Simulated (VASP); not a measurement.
# Sr2TeS (P4/mmm) in VASP: single point with PBE

Aim: the single point of Sr2TeS with PBE.

Program: VASP 6.6.1. These are calculated values, not measurements. Logs are shortened: lines on timing, memory, paths and dates and some standing lists are left out, and cuts for length are marked.

**1. The cell of the first run**

Symmetry: P4/mmm, No. 123, tetragonal system. Conventional cell: a = 4.533 Å, b = 4.533 Å, c = 6.414 Å, α = 90.00°, β = 90.00°, γ = 90.00°. Within 4.2 Å of S (site symmetry 4/mmm) lie 6 Sr at 3.21 Å. Sr (site symmetry 4/mmm) has 4 Te at 3.21 Å and 2 S at 3.21 Å within 4.2 Å. Sr (site symmetry 4/mmm) has 4 S at 3.21 Å and 2 Te at 3.21 Å within 4.2 Å. Within 4.2 Å of Te (site symmetry 4/mmm) lie 6 Sr at 3.21 Å.

**2. Single point, PBE**

File INCAR:

```
PREC = Accurate ; ENCUT = 500
EDIFF = 1E-6 ; ISMEAR = 0
SIGMA = 0.01 ; LREAL = False
LASPH = True ; NELM = 120
ALGO = Normal ; ISIF = 2
LWAVE = False ; LCHARG = True
GGA = PE ; LELF = True
LVHAR = True ; NBANDS = 24
GGA_COMPAT = False
```

File KPOINTS:

```
Automatic mesh
0
Gamma
  4 4 2
```

File POSCAR:

```
Sr2TeS
1.0
    4.5333613566      0.0000000000      0.0000000000
    0.0000000000      4.5333613566      0.0000000000
    0.0000000000      0.0000000000      6.4137234960
S Sr Te
1 2 1
Direct
    0.0000000000      0.0000000000      0.0000000000
    0.0000000000      0.0000000000      0.5000000000
    0.5000000000      0.5000000000      0.0000000000
    0.5000000000      0.5000000000      0.5000000000
```

Potentials or basis: VASP PAW PBE potentials, release 64 (S, Sr_sv, Te).

Run with:

```bash
$ cat potpaw_PBE.64/S/POTCAR potpaw_PBE.64/Sr_sv/POTCAR potpaw_PBE.64/Te/POTCAR > POTCAR
$ mpirun -np 1 vasp_std > vasp.out
```

OUTCAR:

```text
PREC = Accurate
   ENCUT = 500
   EDIFF = 1E-6
   ISMEAR = 0
   LREAL = False
   LASPH = True
   NELM = 120
   ISIF = 2
   GGA = PE

 ion  position               nearest neighbor table
   1  0.000  0.000  0.000-   3 3.21   3 3.21   3 3.21   3 3.21   2 3.21   2 3.21
   2  0.000  0.000  0.500-   4 3.21   4 3.21   4 3.21   4 3.21   1 3.21   1 3.21   3 4.53   3 4.53
                             3 4.53   3 4.53   3 4.53   3 4.53   3 4.53   3 4.53
   3  0.500  0.500  0.000-   1 3.21   1 3.21   1 3.21   1 3.21   4 3.21   4 3.21   2 4.53   2 4.53
                             2 4.53   2 4.53   2 4.53   2 4.53   2 4.53   2 4.53
   4  0.500  0.500  0.500-   2 3.21   2 3.21   2 3.21   2 3.21   3 3.21   3 3.21

  LATTYP: Found a simple tetragonal cell.
 ALAT       =     4.5333613566
 C/A-ratio  =     1.4147832020

  Lattice vectors:

 A1 = (   4.5333613566,   0.0000000000,   0.0000000000)
 A2 = (   0.0000000000,   4.5333613566,   0.0000000000)
 A3 = (   0.0000000000,   0.0000000000,   6.4137234960)

Analysis of symmetry for initial positions (statically):
=====================================================================
 Subroutine PRICEL returns:
 Original cell was already a primitive cell.

 Routine SETGRP: Setting up the symmetry group for a
 simple tetragonal supercell.

 Subroutine GETGRP returns: Found 16 space group operations
 (whereof 16 operations were pure point group operations)
 out of a pool of 16 trial point group operations.

The static configuration has the point symmetry D_4h.

Analysis of symmetry for dynamics (positions and initial velocities):
=====================================================================
 Subroutine PRICEL returns:
 Original cell was already a primitive cell.

 Routine SETGRP: Setting up the symmetry group for a
 simple tetragonal supercell.

 Subroutine GETGRP returns: Found 16 space group operations
 (whereof 16 operations were pure point group operations)
 out of a pool of 16 trial point group operations.

The dynamic configuration has the point symmetry D_4h.

 Subroutine INISYM returns: Found 16 space group operations
 (whereof 16 operations are pure point group operations),
 and found     1 'primitive' translations

----------------------------------------------------------------------------------------

                                     Primitive cell

  volume of cell :     131.8108

  direct lattice vectors                    reciprocal lattice vectors
     4.533361357  0.000000000  0.000000000     0.220586872  0.000000000  0.000000000
     0.000000000  4.533361357  0.000000000     0.000000000  0.220586872  0.000000000
     0.000000000  0.000000000  6.413723496     0.000000000  0.000000000  0.155915671

  length of vectors
     4.533361357  4.533361357  6.413723496     0.220586872  0.220586872  0.155915671

  position of ions in fractional coordinates (direct lattice)
     0.000000000  0.000000000  0.000000000
     0.000000000  0.000000000  0.500000000
     0.500000000  0.500000000  0.000000000
     0.500000000  0.500000000  0.500000000

  ion indices of the primitive-cell ions
   primitive index   ion index
                 1           1
                 2           2
                 3           3
                 4           4

----------------------------------------------------------------------------------------

 KPOINTS: Automatic mesh

Automatic generation of k-mesh.
 Grid dimensions read from file:
 generate k-points for:    4    4    2

 Generating k-lattice:

  Cartesian coordinates                     Fractional coordinates (reciprocal lattice)
     0.055146718  0.000000000  0.000000000     0.250000000  0.000000000  0.000000000
     0.000000000  0.055146718  0.000000000     0.000000000  0.250000000  0.000000000
     0.000000000  0.000000000  0.077957835     0.000000000  0.000000000  0.500000000

  Length of vectors
     0.055146718  0.055146718  0.077957835

  Shift w.r.t. Gamma in fractional coordinates (k-lattice)
     0.000000000  0.000000000  0.000000000

 Subroutine IBZKPT returns following result:
 ===========================================

 Found     12 irreducible k-points:

 Following reciprocal coordinates:
            Coordinates               Weight
  0.000000  0.000000  0.000000      1.000000
  0.250000  0.000000  0.000000      4.000000
  0.500000  0.000000  0.000000      2.000000
  0.250000  0.250000  0.000000      4.000000
  0.500000  0.250000  0.000000      4.000000
  0.500000  0.500000  0.000000      1.000000
  0.000000  0.000000  0.500000      1.000000
  0.250000  0.000000  0.500000      4.000000
  0.500000  0.000000  0.500000      2.000000
  0.250000  0.250000  0.500000      4.000000
  0.500000  0.250000  0.500000      4.000000
  0.500000  0.500000  0.500000      1.000000
   k-points           NKPTS =     12   k-points in BZ     NKDIM =     12   number of bands    NBANDS=     24
   number of dos      NEDOS =    301   number of ions     NIONS =      4
   total plane-waves  NPLWV =  62208
   dimension x,y,z NGX =    36 NGY =   36 NGZ =   48
   dimension x,y,z NGXF=    72 NGYF=   72 NGZF=   96
   ions per type =               1   2   1
   NGX,Y,Z   is equivalent  to a cutoff of  13.20, 13.20, 12.44 a.u.
   NGXF,Y,Z  is equivalent  to a cutoff of  26.40, 26.40, 24.88 a.u.
 SYSTEM =  unknown system
   PREC   = accura    normal or accurate (medium, high low for compatibility)
   ISTART =      0    job   : 0-new  1-cont  2-samecut
   ICHARG =      2    charge: 1-file 2-atom 10-const
   ISPIN  =      1    spin polarized calculation?
   LNONCOLLINEAR =      F non collinear calculations
   LSORBIT =      F    spin-orbit coupling
   LASPH  =      T    aspherical Exc in radial PAW
   ENCUT  =  500.0 eV  36.75 Ry    6.06 a.u.   8.27  8.27 11.69*2*pi/ulx,y,z
   NELM   =    120;   NELMIN=  2; NELMDL= -5     # of ELM steps
   EDIFF  = 0.1E-05   stopping-criterion for ELM
   LREAL  =      F    real-space projection
   EDIFFG = 0.1E-04   stopping-criterion for IOM
   NSW    =      0    number of steps for IOM
   IBRION =     -1    ionic relax: 0-MD 1-quasi-New 2-CG
   NFREE  =      0    steps in history (QN), initial steepest desc. (CG)
   ISIF   =      2    stress and relaxation
   ISYM   =      2    0-nonsym 1-usesym 2-fastsym
   POTIM  = 0.5000    time-step for ionic-motion
   TEBEG  =    0.0;   TEEND  =   0.0 temperature during run
   PSTRESS=    0.0 pullay stress
   NELECT =      32.0000    total number of electrons
   NUPDOWN=      -1.0000    fix difference up-down
   EMIN   =  10.00;   EMAX   =-10.00  energy-range for DOS
   EFERMI =   0.00;   METHOD = LEGACY
   ISMEAR =     0;   SIGMA  =   0.01  broadening in eV -4-tet -1-fermi 0-gaus
   EFERMI_NEDOS =   21; number of points for ismear=-14 and -15
   IALGO  =     38    algorithm
   IMIX   =      4    mixing-type and parameters
     AMIX     =   0.40;   BMIX     =  1.00
     AMIX_MAG =   1.60;   BMIX_MAG =  1.00
  volume/ion in A,a.u.               =      32.95       222.38
  Fermi-wavevector in a.u.,A,eV,Ry     =   1.021271  1.929923 14.190813  1.042995
  Thomas-Fermi vector in A             =   2.154887
   LORBIT       =      0    0 simple, 1 ext, 2 COOP (PROOUT), +10 PAW based schemes
   GGA     = PE    functional components
   LHFCALC =     F    Hartree Fock is set to
   AEXX    =    0.0000 exact exchange contribution
   IVDW    =     0    specifies the selected vdW correction
   LEPSILON=     F    determine dielectric tensor
   LRPA    =     F    only Hartree local field effects (RPA)
 non-spin polarized calculation
 Gauss-broadening in eV      SIGMA  =   0.01
  energy-cutoff  :      500.00
  volume of cell :      131.81
 maximum number of plane-waves:      3400
 NGX is ok and might be reduce to    36
   NGX = 17   NGY = 17   NGZ = 23

 number of electron      31.9999999 magnetization

 Free energy of the ion-electron system (eV)
  ---------------------------------------------------
  ext. energy  EPLUGINS =         0.00000000
  ---------------------------------------------------
  free energy    TOTEN  =       -17.87646056 eV

  energy without entropy =      -17.87646056  energy(sigma->0) =      -17.87646056

 E-fermi :   2.4012     XC(G=0):  -8.5887

 val. band max:        2.3274224046   @ k =   0.0000   0.0000   0.0000
 cond. band min:       4.2595571682   @ k =   0.0000   0.0000   0.0000
 fundamental gap:      1.9321347636
 Fermi energy:         2.4012151807

 k-point     1 :       0.0000    0.0000    0.0000
  band No.  band energies     occupation
      1     -32.0294      2.00000
      2     -31.9547      2.00000
      3     -14.1469      2.00000
      4     -14.0273      2.00000
      5     -14.0273      2.00000
      6     -13.9701      2.00000
[... 16 lines left out ...]
     23       6.6953      0.00000
     24       7.3952      0.00000

 k-point     2 :       0.2500    0.0000    0.0000
  band No.  band energies     occupation
      1     -32.0282      2.00000
      2     -31.9535      2.00000
      3     -14.1343      2.00000
      4     -14.0804      2.00000
      5     -14.0252      2.00000
      6     -14.0121      2.00000
[... 16 lines left out ...]
     23       8.0714      0.00000
     24       8.2285      0.00000

 k-point     3 :       0.5000    0.0000    0.0000
  band No.  band energies     occupation
      1     -32.0269      2.00000
      2     -31.9523      2.00000
      3     -14.1349      2.00000
      4     -14.1207      2.00000
      5     -14.0759      2.00000
      6     -13.9920      2.00000
[... 16 lines left out ...]
     23       7.5739      0.00000
     24       7.9088      0.00000

 k-point     4 :       0.2500    0.2500    0.0000
  band No.  band energies     occupation
      1     -32.0270      2.00000
      2     -31.9522      2.00000
      3     -14.1262      2.00000
      4     -14.0664      2.00000
      5     -14.0659      2.00000
      6     -14.0250      2.00000
[... 16 lines left out ...]
     23       7.8517      0.00000
     24       7.8643      0.00000

 k-point     5 :       0.5000    0.2500    0.0000
  band No.  band energies     occupation
      1     -32.0258      2.00000
      2     -31.9508      2.00000
      3     -14.1177      2.00000
      4     -14.1157      2.00000
      5     -14.0768      2.00000
      6     -14.0193      2.00000
[... 16 lines left out ...]
     23       8.4971      0.00000
     24       8.7468      0.00000

 k-point     6 :       0.5000    0.5000    0.0000
  band No.  band energies     occupation
      1     -32.0248      2.00000
      2     -31.9494      2.00000
      3     -14.1148      2.00000
      4     -14.1047      2.00000
      5     -14.1047      2.00000
      6     -14.0185      2.00000
[... 16 lines left out ...]
     23       8.6504      0.00000
     24       9.0001      0.00000

 k-point     7 :       0.0000    0.0000    0.5000
  band No.  band energies     occupation
      1     -32.0292      2.00000
      2     -31.9550      2.00000
      3     -14.1443      2.00000
      4     -14.0124      2.00000
      5     -14.0124      2.00000
      6     -13.9847      2.00000
[... 16 lines left out ...]
     23       7.6407      0.00000
     24       7.6407      0.00000

 k-point     8 :       0.2500    0.0000    0.5000
  band No.  band energies     occupation
      1     -32.0280      2.00000
      2     -31.9536      2.00000
      3     -14.1832      2.00000
      4     -14.0587      2.00000
      5     -14.0297      2.00000
      6     -14.0021      2.00000
[... 16 lines left out ...]
     23       7.8803      0.00000
     24       8.3813      0.00000

 k-point     9 :       0.5000    0.0000    0.5000
  band No.  band energies     occupation
      1     -32.0269      2.00000
      2     -31.9523      2.00000
      3     -14.2300      2.00000
      4     -14.1094      2.00000
      5     -14.0373      2.00000
      6     -13.9919      2.00000
[... 16 lines left out ...]
     23       8.2771      0.00000
     24       8.4370      0.00000

 k-point    10 :       0.2500    0.2500    0.5000
  band No.  band energies     occupation
      1     -32.0270      2.00000
      2     -31.9522      2.00000
      3     -14.1782      2.00000
      4     -14.0541      2.00000
      5     -14.0473      2.00000
      6     -14.0218      2.00000
[... 16 lines left out ...]
     23       7.8421      0.00000
     24       7.8900      0.00000

 k-point    11 :       0.5000    0.2500    0.5000
  band No.  band energies     occupation
      1     -32.0259      2.00000
      2     -31.9508      2.00000
      3     -14.1899      2.00000
      4     -14.0792      2.00000
      5     -14.0507      2.00000
      6     -14.0377      2.00000
[... 16 lines left out ...]
     23       8.6796      0.00000
     24       8.7053      0.00000

 k-point    12 :       0.5000    0.5000    0.5000
  band No.  band energies     occupation
      1     -32.0248      2.00000
      2     -31.9494      2.00000
      3     -14.1306      2.00000
      4     -14.0827      2.00000
      5     -14.0827      2.00000
      6     -14.0404      2.00000
[... 16 lines left out ...]
     23       8.2775      0.00000
     24       8.6530      0.00000

------------------------ aborting loop because EDIFF is reached ----------------------------------------

  FORCE on cell =-STRESS in cart. coord.  units (eV):
  Direction    XX          YY          ZZ          XY          YZ          ZX
  --------------------------------------------------------------------------------------
  -------------------------------------------------------------------------------------
  Total        0.2870045      0.2870045      0.7222878      0.0000000      0.0000000     -0.0000000
  in kB        3.4885774      3.4885774      8.7795037      0.0000000      0.0000000     -0.0000000
  external PRESSURE =       5.2522195 kB  Pullay stress =       0.0000000 kB

 VOLUME and BASIS-vectors are now :
 -----------------------------------------------------------------------------
  energy-cutoff  :      500.00
  volume of cell :      131.81
      direct lattice vectors                 reciprocal lattice vectors
     4.533361357  0.000000000  0.000000000     0.220586872  0.000000000  0.000000000
     0.000000000  4.533361357  0.000000000     0.000000000  0.220586872  0.000000000
     0.000000000  0.000000000  6.413723496     0.000000000  0.000000000  0.155915671

 POSITION                                       TOTAL-FORCE (eV/Angst)
 -----------------------------------------------------------------------------------
      0.00000      0.00000      0.00000         0.000000      0.000000      0.000000
      0.00000      0.00000      3.20686         0.000000      0.000000      0.000000
      2.26668      2.26668      0.00000         0.000000      0.000000      0.000000
      2.26668      2.26668      3.20686         0.000000      0.000000      0.000000
 -----------------------------------------------------------------------------------
    total drift:                                0.000000      0.000000      0.000000

  FREE ENERGIE OF THE ION-ELECTRON SYSTEM (eV)
  ---------------------------------------------------
  free  energy   TOTEN  =       -17.8764605649 eV

  energy  without entropy=      -17.8764605649  energy(sigma->0) =      -17.87646056
```

Run time: 53 s. Hardware: 1 thread of Intel Xeon 8481C, shared host; peak memory 0.25 GiB.

What came out:

| Quantity | Value |
| --- | --- |
| Free energy | -17.8765 eV |
| Pressure | 0.5 GPa |
| Band gap on the k mesh | 1.93 eV |

Levels at points of the mesh, in eV from the valence-band top:
```
           k point  band 13  band 14  band 15  band 16  band 17  band 18  band 19  band 20
(0.00, 0.00, 0.00)    -0.64    -0.05     0.00     0.00     1.93     2.94     3.71     3.71
(0.50, 0.00, 0.00)    -1.13    -1.07    -1.02    -0.96     4.13     4.96     4.96     4.96
(0.50, 0.50, 0.00)    -0.67    -0.64    -0.64    -0.60     2.01     2.01     4.37     4.88
(0.00, 0.00, 0.50)    -0.53    -0.53    -0.34    -0.34     2.30     3.08     4.02     4.42
(0.50, 0.00, 0.50)    -1.15    -1.07    -1.05    -1.01     4.12     4.66     5.46     5.58
(0.50, 0.50, 0.50)    -1.53    -1.26    -1.26    -1.26     3.92     3.92     4.59     4.59
```

Caveat: the k points lie up to 0.49 Å⁻¹ apart; spin-orbit coupling is left out, which moves the levels of the heavy elements. A k mesh can miss the band edges.
